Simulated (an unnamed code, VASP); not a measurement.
**Cross-check of Zr2CCl2 (Zr2CCl2 MXene, 3 layers, AB) between VASP and the unnamed code**

One calculation is typed for both programs; each brings its own data sets. How far apart do they land? Of the first pair: The structure shown is the start of the unnamed-code relaxation below; VASP solves that cell, so the two are compared at the walk's first step.

Main program and level: unnamed code; plane waves, with VASP 6.6.1 beside it; PBE with D3(BJ).

### Step 1. Set-up

The cell holds 15 atoms: 6 Cl, 6 Zr and 3 C. Cell: a = 3.289 Å, b = 3.289 Å, c = 80.199 Å, α = 90.0°, β = 90.0°, γ = 120.0°. Vacuum lies along c.

### Step 2. The unnamed code: relaxation, PBE with D3(BJ)

The unnamed code runs on its default PAW (the set named soft_2) files.

The two programs are compared at the cell with which this relaxation starts, whose forces are those of its first step.

input.yaml

```yaml
crystal:
  lattice:
    - [3.289, 0.0, 0.0]
    - [-1.6445, 2.848357553, 0.0]
    - [0.0, 0.0, 80.198515544]
  atoms:
    - { symbol: Cl, position: [0.3333333333, 0.6666666667, 0.3466398326] }
    - { symbol: Zr, position: [0.6666666667, 0.3333333333, 0.3686934513] }
    - { symbol: C, position: [0.0, 0.0, 0.3848751944] }
    - { symbol: Zr, position: [0.3333333333, 0.6666666667, 0.4010569374] }
    - { symbol: Cl, position: [0.6666666667, 0.3333333333, 0.4231105562] }
    - { symbol: Cl, position: [0.6666666667, 0.3333333333, 0.4617646382] }
    - { symbol: Zr, position: [0.0, 0.0, 0.4838182569] }
    - { symbol: C, position: [0.3333333333, 0.6666666667, 0.5] }
    - { symbol: Zr, position: [0.6666666667, 0.3333333333, 0.5161817431] }
    - { symbol: Cl, position: [0.0, 0.0, 0.5382353618] }
    - { symbol: Cl, position: [0.3333333333, 0.6666666667, 0.5768894438] }
    - { symbol: Zr, position: [0.6666666667, 0.3333333333, 0.5989430626] }
    - { symbol: C, position: [0.0, 0.0, 0.6151248056] }
    - { symbol: Zr, position: [0.3333333333, 0.6666666667, 0.6313065487] }
    - { symbol: Cl, position: [0.6666666667, 0.3333333333, 0.6533601674] }
  periodic: [true, true, false]
kpoints:
  mp_grid: { grid: [10, 10, 1] }
hamiltonian:
  xc: pbe
  dispersion: d3bj
scf:
  occupations: { method: fermi_dirac, width: 0.05 }
  convergence: { dr2_threshold: 1.0e-09 }
relax:
  f_tol: 0.015
  max_steps: 90
  cell: {}
output:
  write_potential: true
  write_density: true
  volumetric_format: npy
```

Launch:

```sh
$ dft run input.yaml --threads 8 --pin off --max-ram 12288MiB --backend cpu --events-out ev --progress --plain --runs-dir out
```

Numbers of over 12 decimals in the logs are rounded to 6 here.

The program printed:

```text
Warning: relax.cell: scf.convergence.dr2_threshold = 1e-9 eV is looser than the 1.2530728715e-10 eV advised for a relaxation that steers and ends on the stress (1e-10 eV for each atom of the cell: 15, times the square of relax.cell.stress_2d_tol = 0.05 N/m over 34.6 Å (the atoms' height at the walk's start and 5 Å past either face), 1.445e-2 GPa, over a crystal's default 0.05). What an SCF threshold leaves in a stress goes as its square root, and in the free energy as the threshold itself, and one threshold admits the most on a small cell: [figures from the program's tests cut] Set scf.convergence.dr2_threshold to 1.2530728715e-10 eV or tighter. [rest of the remark cut]
Engine: dft, aarch64-unknown-linux-gnu
Pseudopotentials: kind: paw
Pseudopotential: Cl, paw, valence charge 7, recommended cutoff 420 eV (normal), Cl.paw
Pseudopotential: Zr, paw, valence charge 12, recommended cutoff 420 eV (normal), Zr.paw
Pseudopotential: C, paw, valence charge 4, recommended cutoff 420 eV (normal), C.paw
Functional definition: PBE
  parameter kappa = 0.804
  parameter beta = 0.066725
  exchange = pbe_x(kappa = kappa, mu = beta*pi^2/3)
  correlation = pbe_c(beta = beta)
Crystal: 15 atoms, lattice volume = 751.320 Å³
Basis set: ecut = 420 eV, 14957 PW (Γ), exchange–correlation on 48×48×1080 points (8 copies of the dense FFT grid, shifted against one another)
Bands: 78, of which v1, the nominal top of the filled ones, is band 63 counted from 1 (62 counted from 0)
Symmetry: 6 space group operations
Space group: P3m1 (ITA 156), of the structure as read, at distance tolerance 9.1e-5 Å
k-points: 14 of 100 (time reversal used)
Non-local potential: Cl, projectors of the file, l = 0: 2, l = 1: 2, l = 2: 2
Non-local potential: Zr, projectors of the file, l = 0: 3, l = 1: 2, l = 2: 2, l = 3: 2
Non-local potential: C, projectors of the file, l = 0: 2, l = 1: 2, l = 2: 1
PAW form: soft (Blöchl's): semilocal exchange-correlation on the pseudo side does not see the compensation charge
PAW one-centre angular grid: Cl, 110 points (default); XC on 64 Gauss nodes
PAW one-centre angular grid: Zr, 590 points (default); XC on 64 Gauss nodes
PAW one-centre angular grid: C, 110 points (default); XC on 64 Gauss nodes
Initial density: superposition of atomic densities (neutral atoms: chi_scale 0, normalization atom), corrected by the library's trained network
Initial wavefunctions: pseudopotential atomic-orbital guess
Functional: x = pbe(κ = 0.804, μ = 0.219515), c = pbe(β = 0.066725)
SCF iter   1: F=—  HF=-32359.515287 eV  |F-HF|=—  |Δ(HF+E_count)|=         —  Δρ=2.98e-3  dr2=5.69e-1  ethr=1.77e-3  ⟨swp⟩=11.1  Hψ=6623  notcnv=0  defer=17
preconditioner: auto → LDOS  [metal: Δε(μ)=0.034 eV  Ē_g=9.133 eV  σ=0.050 eV  W_gap=0.17  n_scr=50 (ndim 8)  ℏωp=12.0 eV  f_vac=0.652  D(μ)=2.78/eV (n_scr^D=20)  β→1.0]
SCF iter   2: F=—  HF=-32359.585182 eV  |F-HF|=—  |Δ(HF+E_count)|=   6.99e-2  Δρ=5.75e-3  dr2=8.74e-1  ethr=4.52e-4  ⟨swp⟩=4.7  Hψ=2552  notcnv=0  defer=78
SCF iter   3: F=—  HF=-32359.448438 eV  |F-HF|=—  |Δ(HF+E_count)|=   1.37e-1  Δρ=1.95e-3  dr2=1.06e-1  ethr=4.52e-4  ⟨swp⟩=2.8  Hψ=1722  notcnv=0  defer=78
SCF iter   4: F=—  HF=-32359.437289 eV  |F-HF|=—  |Δ(HF+E_count)|=   1.11e-2  Δρ=6.25e-4  dr2=6.38e-3  ethr=8.39e-5  ⟨swp⟩=3.2  Hψ=2235  notcnv=0  defer=79
SCF iter   5: F=—  HF=-32359.436082 eV  |F-HF|=—  |Δ(HF+E_count)|=   1.21e-3  Δρ=1.82e-4  dr2=3.79e-4  ethr=5.06e-6  ⟨swp⟩=3.1  Hψ=2094  notcnv=0  defer=79
SCF iter   6: F=—  HF=-32359.436001 eV  |F-HF|=—  |Δ(HF+E_count)|=   8.06e-5  Δρ=5.17e-5  dr2=3.22e-5  ethr=3.01e-7  ⟨swp⟩=3.1  Hψ=2222  notcnv=0  defer=79
SCF iter   7: F=—  HF=-32359.435970 eV  |F-HF|=—  |Δ(HF+E_count)|=   3.16e-5  Δρ=2.31e-5  dr2=5.65e-6  ethr=2.55e-8  ⟨swp⟩=3.7  Hψ=2491  notcnv=0  defer=79
SCF iter   8: F=—  HF=-32359.435905 eV  |F-HF|=—  |Δ(HF+E_count)|=   6.48e-5  Δρ=8.93e-6  dr2=9.55e-7  ethr=4.49e-9  ⟨swp⟩=2.8  Hψ=1957  notcnv=0  defer=79
SCF iter   9: F=—  HF=-32359.435905 eV  |F-HF|=—  |Δ(HF+E_count)|=   1.23e-8  Δρ=2.31e-6  dr2=3.40e-8  ethr=7.58e-10  ⟨swp⟩=3.6  Hψ=2462  notcnv=0  defer=79
SCF iter  10: F=—  HF=-32359.435905 eV  |F-HF|=—  |Δ(HF+E_count)|=   7.15e-8  Δρ=9.31e-7  dr2=9.47e-9  ethr=2.70e-11  ⟨swp⟩=3.7  Hψ=2519  notcnv=0  defer=79
SCF iter  11: F=—  HF=-32359.435905 eV  |F-HF|=—  |Δ(HF+E_count)|=   9.31e-9  Δρ=4.16e-7  dr2=2.47e-9  ethr=7.52e-12  ⟨swp⟩=3.0  Hψ=2178  notcnv=0  defer=79
[...]
SCF converged after 5 iterations
Free energy (F): -32360.242261 eV
Harris-Foulkes:  -32360.242260 eV  (|F-HF|=4.78e-8)
Internal energy: -32360.213777 eV  (E = F + TS)
E sigma→0 (E₀):  -32360.228019 eV
Entropy (-TS):   -0.028483 eV (-1.899 meV/atom)
Fermi energy:    -4.203338 eV
--- Per-component energies (eV) ---
  E_band       = -2639.697414
  E_kinetic    = 3248.568469
  E_local      = -1592146.577885  (includes V_loc(G=0)·N_el)
  E_nonlocal   = 723.116707
  E_hartree    = 794043.084436
  E_xc         = -1768.841760
  E_vxc        = -2072.709107  (∫ρ·V_xc dr)
  E_paw        = -21973.886677  (= ΣΔE_a)
  E_vpaw       = -478.266113  (= ΣTr[D̂ρ^β])
  E_aug_tail   = 0.000710  (compensation charges beyond the density's cutoff)
  E_ewald      = 785519.087317
  E_disp       = -4.765095  (pairwise vdW)
  E_smearing   = -0.028483  (= −TS)
  E_closure    = 0.000000  (closes the sum)
  Σ components = -32360.242261   (vs F -32360.242261, Δ=0.00e0)
--- Forces (eV/Å), atoms counted from 1 ---
  atom   1  Cl    -0.00000000     0.00000000    -0.00045193
  atom   2  Zr     0.00000000     0.00000000    -0.00068542
  atom   3  C      0.00000000    -0.00000000     0.00203119
  atom   4  Zr     0.00000000     0.00000000    -0.00184642
  atom   5  Cl     0.00000000     0.00000000     0.00127707
  atom   6  Cl     0.00000000     0.00000000    -0.00147803
  atom   7  Zr     0.00000000     0.00000000     0.00072890
  atom   8  C      0.00000000     0.00000000    -0.00000666
  atom   9  Zr     0.00000000     0.00000000    -0.00087558
  atom  10  Cl     0.00000000     0.00000000     0.00146425
  atom  11  Cl     0.00000000     0.00000000    -0.00099316
  atom  12  Zr     0.00000000     0.00000000     0.00164419
  atom  13  C     -0.00000000     0.00000000    -0.00201774
  atom  14  Zr     0.00000000     0.00000000     0.00098733
  atom  15  Cl     0.00000000     0.00000000     0.00021706
  max |Σ_I F_I| component: 4.96e-6 eV/Å
--- 2D stress c σ (N/m, compression-positive) ---
        0.006458      -0.000000      -0.000000
       -0.000000       0.006458       0.000000
       -0.000000       0.000000       0.000000
  P = ½ c Tr σ = 0.0065 N/m
--- Band table (eV; the first three rows and the last of 14) ---
  k-point 0: bands = [... 59 lower, -6.9209, -4.2238, -4.2238, -4.2213, -4.2213, -4.2209, -4.2209, -3.8081, ... 11 higher]
  k-point 1: bands = [... 59 lower, -7.0208, -4.5135, -4.5112, -4.5092, -4.0097, -4.0081, -4.0068, -3.7148, ... 11 higher]
  k-point 2: bands = [... 59 lower, -7.1509, -5.1860, -5.1764, -5.1660, -3.4577, -3.4518, -3.4481, -3.4447, ... 11 higher]
  k-point 13: bands = [... 59 lower, -7.2523, -3.9236, -3.9007, -3.8848, -3.8135, -3.7706, -3.7364, -2.5200, ... 11 higher]
  the weakly bound empty levels are not read free of the cell's end (no_gap_told)
--- Relaxed structure (8 steps of the walk, 8 accepted, 2 SCFs on fresh bases) ---
  F+E_penalty+E_count = -32360.24226053 eV   max|allowed force component| = 2.032e-3 eV/Å   (the final SCF, on the basis selected at the relaxed cell)
  cell:  # Å, volume = 806.2564 Å³
    - [3.407125, 0, 0]
    - [-1.703563, 2.950657, 0]
    - [0, 0, 80.198515544]
  atoms:
    - { symbol: Cl, position: [0.333333, 0.666667, 0.347227] }
    - { symbol: Zr, position: [0.666667, 0.333333, 0.369504] }
    - { symbol: C, position: [-1.9534195046617652e-17, -1.85037170768182e-17, 0.384467] }
    - { symbol: Zr, position: [0.333333, 0.666667, 0.399441] }
    - { symbol: Cl, position: [0.666667, 0.333333, 0.421647] }
    - { symbol: Cl, position: [0.666667, 0.333333, 0.464663] }
    - { symbol: Zr, position: [-8.714340860099281e-18, -1.8503717076816718e-17, 0.486871] }
    - { symbol: C, position: [0.333333, 0.666667, 0.501832] }
    - { symbol: Zr, position: [0.666667, 0.333333, 0.516795] }
    - { symbol: Cl, position: [-1.59553888888622e-17, -1.8503717076816743e-17, 0.538972] }
    - { symbol: Cl, position: [0.333333, 0.666667, 0.576551] }
    - { symbol: Zr, position: [0.666667, 0.333333, 0.598727] }
    - { symbol: C, position: [-2.2707618730041373e-17, -1.850371707681525e-17, 0.613701] }
    - { symbol: Zr, position: [0.333333, 0.666667, 0.628661] }
    - { symbol: Cl, position: [0.666667, 0.333333, 0.650940] }
```

Run time: 4.5 min. Hardware: 8 threads of Arm Neoverse N1, shared host; peak memory 2.8 GiB.

[end of part 1 of 2]

[Lines on the potential files, build, host, timing and source positions are cut from VASP's logs without a mark.]

[Logs are printed without paths, hosts, clocks, repeated set-up lines and the standing remarks that a program may print on its own settings, such as how far it seeks lower states.]

[Hosts, paths, dates, database ids (printed as entryN), source tags and the programs' standing remarks are cut or masked in the printed files.]

[VASP runs that did not converge can be left out without a line of their own.]
